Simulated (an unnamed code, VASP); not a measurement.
# Al16Cu32Si63 (rapidly quenched Si57Al14Cu29) in two plane-wave programs, part 2 of 2

Aim: how closely do two programs agree when they are given the same cell, functional and k mesh? Of the first pair: The structure shown is the start of the unnamed-code relaxation below; VASP solves that cell, so the two are compared at the walk's first step.

VASP 6.6.1 and the unnamed code.

So far. Step 3 (VASP: single point, PBE, start cell, pair 1): The run ends at a pressure of -2.26 GPa, with forces up to 3.6 eV/Å.

**6. VASP: single point, PBE, relaxed cell, pair 2**

Level of this step: PBE; plane waves and PAW (Si, Al, Cu) (VASP).

The same cell, functional, mesh and smearing now go to VASP, with its own data sets.

INCAR reads:

```
SYSTEM = Al16Cu32Si63
PREC = Accurate
ENCUT = 600
EDIFF = 1E-06
NELM = 120
ISMEAR = 0
SIGMA = 0.025
LREAL = Auto
ALGO = Normal
GGA = PE
NBANDS = 416
LASPH = .TRUE.
LORBIT = 11
LWAVE = .FALSE.
LCHARG = .FALSE.
ISIF = 2
GGA_COMPAT = .FALSE.
EFERMI = MIDGAP
NCORE = 4
```

POSCAR reads:

```
Al16Cu32Si63
1.0
   12.2039770000     -0.0819330000      0.1382240000
   -0.0819330000     12.1310890000      0.0309710000
    0.1382240000      0.0309710000     11.7052680000
Si Al Cu
63 16 32
Direct
    0.6966300000      0.9041100000      0.3295100000
    0.3593100000      0.5039800000      0.6123600000
    0.4732500000      0.1830500000      0.6951600000
    0.1604600000      0.5085600000      0.6696700000
    0.8543000000      0.7787700000      0.3456300000
    0.6530700000      0.1063500000      0.9723900000
    0.9873000000      0.6188900000      0.1103800000
    0.2371000000      0.7284200000      0.6502200000
    0.3062700000      0.5139100000      0.8206500000
    0.2066700000      0.6360500000      0.0441800000
    0.2453100000      0.9258500000      0.6670200000
    0.4699200000      0.8182200000      0.8241900000
    0.5710700000      0.7258800000      0.3776400000
    0.1900900000      0.8890200000      0.0984000000
    0.0232700000      0.5986000000      0.3980900000
    0.8213000000      0.1699100000      0.3071700000
    0.1799800000      0.3293200000      0.7842700000
    0.4655800000      0.0830800000      0.0529600000
    0.5714000000      0.5327700000      0.4544400000
    0.8874800000      0.6240100000      0.6770600000
    0.7960800000      0.8312900000      0.6885600000
    0.7561000000      0.0312700000      0.6618300000
    0.0726400000      0.9393200000      0.7651500000
    0.4890200000      0.8834700000      0.5713700000
    0.9880600000      0.4220600000      0.1242800000
    0.4976400000      0.0146400000      0.2365200000
    0.8988900000      0.8898600000      0.0922500000
    0.9349500000      0.4166500000      0.5017400000
    0.9767500000      0.7008700000      0.9203900000
    0.5469500000      0.7850400000      0.0123800000
[... 75 atom lines left out ...]
    0.3803300000      0.6680100000      0.9386100000
    0.9930200000      0.0895300000      0.8879000000
    0.0666300000      0.6648500000      0.7363700000
    0.9471100000      0.0704300000      0.6722700000
    0.5626100000      0.8363600000      0.2062000000
    0.7469500000      0.4351800000      0.4274400000
```

KPOINTS reads:

```
Automatic mesh
0
Gamma
1 1 1
0 0 0
```

The projector-augmented-wave data sets are Si, Al and Cu (PBE family, release 64).

On the command line:

```console
> mpirun -np 16 vasp_gam
```

The log of the run:

```text
[... set-up lines as in an earlier step ...]
 entering main loop
       N       E                     dE             d eps       ncg     rms          rms(c)
DAV:   1     0.810511222288E+04    0.81051E+04   -0.29794E+05   832   0.220E+03
DAV:   2     0.162353044002E+04   -0.64816E+04   -0.61828E+04   832   0.559E+02
DAV:   3    -0.177922204355E+03   -0.18015E+04   -0.16179E+04   832   0.264E+02
DAV:   4    -0.543700553521E+03   -0.36578E+03   -0.32058E+03  1328   0.121E+02
[...]
DAV:  22    -0.502093065091E+03    0.62304E-05   -0.18492E-05   952   0.362E-02    0.371E-02
DAV:  23    -0.502093061419E+03    0.36717E-05   -0.14096E-05   920   0.224E-02    0.228E-02
DAV:  24    -0.502093062315E+03   -0.89561E-06   -0.67702E-06   800   0.115E-02
   1 F= -.50209306E+03 E0= -.50209306E+03  d E =-.389903E-08
```

Hardware: 16 MPI ranks of Intel Xeon 6975P-C (Granite Rapids), shared host.

OUTCAR, selected parts (step 6):

```text
  Total        1.4642661      0.7240887      1.4760833     -0.0850713      0.0136938     -0.0081164
  in kB        1.3540320      0.6695773      1.3649597     -0.0786669      0.0126629     -0.0075054
  external PRESSURE =       1.1295230 kB  Pullay stress =       0.0000000 kB

 POSITION                                       TOTAL-FORCE (eV/Angst)
 -----------------------------------------------------------------------------------
      8.47313     10.92097      3.98130         0.006495     -0.005559      0.049586
      4.42836      6.10335      7.23311         0.006439      0.006882      0.016870
      5.85662      2.20335      8.20812        -0.012714     -0.024954      0.012434
      2.00915      6.17698      7.87660         0.008886     -0.016384      0.047647
[...]
4.40812      0.89058      4.30591         0.011626      0.037661     -0.020297
     10.47751      2.62439      8.86848        -0.004560     -0.004344      0.021174
     10.49959      6.44027      3.35980         0.032444      0.035016     -0.003162
      0.31039     10.27128      2.92870        -0.019113      0.013191     -0.001116
     11.23171      4.99308      8.54573         0.007027      0.028083     -0.009526
      6.98325      4.67858      8.90914         0.009060      0.012010     -0.010829
      9.67766      3.79787      1.58483         0.001910     -0.005596     -0.005113
      2.52131      9.42723     10.26129         0.010515      0.014955      0.007302
      4.37173      9.64236      1.95759        -0.015101     -0.016352     -0.001272
[...]
-----------------------------------------------------------------------------------
    total drift:                               -0.017229      0.043328     -0.000073

  FREE ENERGIE OF THE ION-ELECTRON SYSTEM (eV)
  ---------------------------------------------------
  free  energy   TOTEN  =      -502.0930623145 eV

  energy  without entropy=     -502.0930623106  energy(sigma->0) =     -502.09306231

[... 1 part as in an earlier step ...]

[... 2 further parts left out ...]
[key lines of the parts left out:]
E-fermi :   7.7755
```

The run ends at a pressure of 0.11 GPa, with forces up to 0.059 eV/Å.

**7. Side by side**

What differs besides the data sets and the points named for the pairs above, as far as they apply: the data sets hold 908 valence electrons in the unnamed code (on its PAW soft_1 files) and 652 in VASP; the cutoff is 420 eV in the unnamed code and 600 eV in VASP (PREC = Accurate, projectors in real space). Total energies have different zeros and are not compared.

Compared:

| quantity | unnamed code | VASP | difference |
| --- | --- | --- | --- |
| pressure (GPa) | -0.01 | 0.11 | -0.12 |
| gap on the k mesh (eV) | 0.199 | 0.199 | 0.000 |

The largest component of a force difference here is 33 meV/Å. A gap on the mesh is an upper bound, since the band edges may lie between its points. VASP's last cycles still show a density residual of 2e-03, so its state may not be settled.

**8. Results**

* r.m.s. force difference (single point, PBE, start cell, pair 1): 1.5 % of the r.m.s. force
* difference in gap on the k mesh (single point, PBE, relaxed cell, pair 2): 3.5e-4 eV
* r.m.s. force difference (single point, PBE, relaxed cell, pair 2): 10 meV/Å

In words: The r.m.s. force difference is 10 meV/Å (single point, PBE, relaxed cell, pair 2), within the 12 meV/Å picked in this series as the mark of a large difference. The data sets hold unlike numbers of valence electrons (908 in the unnamed code and 652 in VASP), so part of the differences may come from the potentials. How closely two codes agree says nothing of how well the functional describes the real material.

[Lines on the potential files, build, host, timing and source positions are cut from VASP's logs without a mark.]

[Logs are printed without paths, hosts, clocks, repeated set-up lines and the standing remarks that a program may print on its own settings, such as how far it seeks lower states.]

[Hosts, paths, dates, database ids (printed as entryN), source tags and the programs' standing remarks are cut or masked in the printed files.]

[VASP runs that did not converge can be left out without a line of their own.]
